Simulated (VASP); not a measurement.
A convergence study with VASP on YN (space group P1): one setting is varied, all else stays as given below, so the limit is that of these other settings. The cell's lengths are 1 % over those of the tabulated start and both atoms are moved off their ideal sites, so it is off equilibrium.

```
YN
1.0
    0.00000     2.46440     2.46440
    2.46440     0.00000     2.46440
    2.46440     2.46440     0.00000
Y N
1 1
Cartesian
  0.03196  -0.01649  -0.03726
  2.49304   2.48089   2.50166
```

Computed with PBE GGA, VASP's PBE PAW potentials (set 64) (plane waves; VASP). The tightest run used: 1000 eV cut-off, 10×10×10 Γ-centred mesh, Gaussian smearing of 0.050 eV, potentials Y_sv N.

Gaps are read on the run's mesh, which can miss a band edge.

Question: The settings run are ENCUT = 250; ENCUT = 300; ENCUT = 350; ENCUT = 400; ENCUT = 450; ENCUT = 500; ENCUT = 550; ENCUT = 600; ENCUT = 650; ENCUT = 700; ENCUT = 750; ENCUT = 800; ENCUT = 850; ENCUT = 1000. From which on does the stress (every component) stay within 0.5 GPa of the tightest run?

Answer: From ENCUT = 500 on: it is off by 0.11 there and by no more than 0.5 in any finer run, while ENCUT = 450 is off by 0.65.
```
setting       E (eV/atom)  pressure (GPa)  largest force (eV/Å)  gap on the mesh (eV)  plane waves  difference judged (GPa)
------------  -----------  --------------  --------------------  --------------------  -----------  -----------------------
ENCUT = 250       -9.1564          -29.79                 0.079                 0.364          283                    27.78
ENCUT = 300       -9.1110          -16.25                 0.108                 0.301          364                    14.26
ENCUT = 350       -9.1105           -8.32                 0.131                 0.327          459                     6.33
ENCUT = 400       -9.1134           -4.39                 0.127                 0.326          552                     2.37
ENCUT = 450       -9.1122           -2.67                 0.126                 0.324          662                     0.65
ENCUT = 500       -9.1109           -2.14                 0.125                 0.324          778                     0.11
ENCUT = 550       -9.1108           -2.12                 0.125                 0.324          895                     0.09
ENCUT = 600       -9.1115           -2.19                 0.125                 0.324         1010                     0.16
ENCUT = 650       -9.1124           -2.23                 0.125                 0.324         1158                     0.20
ENCUT = 700       -9.1131           -2.21                 0.125                 0.324         1295                     0.17
ENCUT = 750       -9.1136           -2.16                 0.125                 0.324         1411                     0.13
ENCUT = 800       -9.1139           -2.11                 0.125                 0.324         1572                     0.08
ENCUT = 850       -9.1140           -2.07                 0.125                 0.325         1705                     0.04
ENCUT = 1000      -9.1141           -2.03                 0.125                 0.325         2172                     0.00
```

Left out are rungs that failed or repeat a setting and relaxations that didn't move; long series are thinned to 24 rows.

The structure was generated: YN was put into the rock-salt structure. The cell was not relaxed at this level, it is distorted from the ideal structure.
